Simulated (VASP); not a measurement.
All values below come from r2SCAN meta-GGA, VASP's PBE PAW potentials (set 64) (plane waves; VASP).

VASP ran on this input.

File POSCAR:
```
NaCl
3.9469570
  0.0000000000   0.7071068447   0.7071068447
  0.7071068447   0.0000000000   0.7071068447
  0.7071068447   0.7071068447   0.0000000000
Na Cl
1 1
Direct
  0.0000000000   0.0000000000   0.0000000000
  0.5089576187   0.4910423813   0.4910423813
```

File KPOINTS:
```
Automatic
0
Gamma
 8 8 8
```

### INCAR
```
SYSTEM = NaCl
PREC = Accurate
ENCUT = 480
EDIFF = 1E-7
NELM = 100
ALGO = Normal
LREAL = .FALSE.
LASPH = .TRUE.
ISMEAR = 0
SIGMA = 0.05
METAGGA = R2SCAN
LMIXTAU = .TRUE.
LWAVE = .FALSE.
LCHARG = .FALSE.
ISIF = 2
```

POTCAR, in this order: Na_pv Cl (PBE.64 set). Program: vasp_std.

The run wrote:

File OSZICAR:
```
       N       E                     dE             d eps       ncg     rms          rms(c)
DAV:   1     0.869252713270E+02    0.86925E+02   -0.72759E+03  1304   0.125E+03
DAV:   2    -0.794905314294E+01   -0.94874E+02   -0.88466E+02  1473   0.282E+02
DAV:   3    -0.157843572817E+02   -0.78353E+01   -0.77821E+01  1568   0.809E+01
DAV:   4    -0.159508570653E+02   -0.16650E+00   -0.16632E+00  1484   0.132E+01
DAV:   5    -0.159549729553E+02   -0.41159E-02   -0.41155E-02  1673   0.200E+00    0.228E+00
DAV:   6    -0.137623598645E+02    0.21926E+01   -0.90875E-01  1424   0.114E+01    0.278E+00
DAV:   7    -0.135787638675E+02    0.18360E+00   -0.23226E-01  1319   0.705E+00    0.696E-01
DAV:   8    -0.139530012120E+02   -0.37424E+00   -0.29144E-01  1298   0.581E+00    0.902E-01
DAV:   9    -0.137772874001E+02    0.17571E+00   -0.52275E-02  1310   0.309E+00    0.651E-01
DAV:  10    -0.137945069695E+02   -0.17220E-01   -0.29665E-02  1319   0.220E+00    0.263E-01
DAV:  11    -0.137818193343E+02    0.12688E-01   -0.97295E-03  1301   0.131E+00    0.178E-01
DAV:  12    -0.137808669194E+02    0.95241E-03   -0.11855E-04  1622   0.155E-01    0.148E-01
DAV:  13    -0.137884187246E+02   -0.75518E-02   -0.21564E-03  1304   0.638E-01    0.677E-02
DAV:  14    -0.137883974887E+02    0.21236E-04   -0.71565E-05  1592   0.859E-02    0.175E-02
DAV:  15    -0.137884150991E+02   -0.17610E-04   -0.82008E-06  1346   0.426E-02    0.128E-02
DAV:  16    -0.137884374388E+02   -0.22340E-04   -0.85426E-06  1337   0.400E-02    0.534E-03
DAV:  17    -0.137884316833E+02    0.57555E-05   -0.73738E-07  1385   0.933E-03    0.109E-03
DAV:  18    -0.137884321926E+02   -0.50929E-06   -0.78807E-08  1562   0.336E-03    0.539E-04
DAV:  19    -0.137884306752E+02    0.15174E-05   -0.71245E-08  1325   0.364E-03    0.184E-04
DAV:  20    -0.137884310646E+02   -0.38936E-06   -0.20056E-08  1225   0.189E-03    0.276E-04
DAV:  21    -0.137884309959E+02    0.68663E-07   -0.21559E-09   700   0.617E-04
   1 F= -.13788431E+02 E0= -.13788431E+02  d E =-.221871E-16
```

File OUTCAR:
```
------------------------ aborting loop because EDIFF is reached ----------------------------------------
  FORCE on cell =-STRESS in cart. coord.  units (eV):
  Direction    XX          YY          ZZ          XY          YZ          ZX
  --------------------------------------------------------------------------------------
  Total        0.0626119      0.0307515      0.0307515      0.0000000      0.0000000      0.0000000
  in kB        2.3072536      1.1331935      1.1331935      0.0000000      0.0000000      0.0000000
  external PRESSURE =       1.5245469 kB  Pullay stress =       0.0000000 kB
  volume of cell :       43.48
      direct lattice vectors                 reciprocal lattice vectors
     0.000000000  2.790920310  2.790920310    -0.179152374  0.179152374  0.179152374
     2.790920310  0.000000000  2.790920310     0.179152374 -0.179152374  0.179152374
     2.790920310  2.790920310  0.000000000     0.179152374  0.179152374 -0.179152374
 POSITION                                       TOTAL-FORCE (eV/Angst)
 -----------------------------------------------------------------------------------
      0.00000      0.00000      0.00000        -0.081361      0.000000      0.000000
      2.74092      2.79092      2.79092         0.081361      0.000000      0.000000
 -----------------------------------------------------------------------------------
    total drift:                                0.004771      0.000004      0.000004
  FREE ENERGIE OF THE ION-ELECTRON SYSTEM (eV)
  ---------------------------------------------------
  free  energy   TOTEN  =       -13.7884309959 eV

  energy  without entropy=      -13.7884309959  energy(sigma->0) =      -13.78843100
```
(Selected blocks of OUTCAR.)

The compound is NaCl in the rock salt structure. This cell was strained or had an atom moved on purpose.
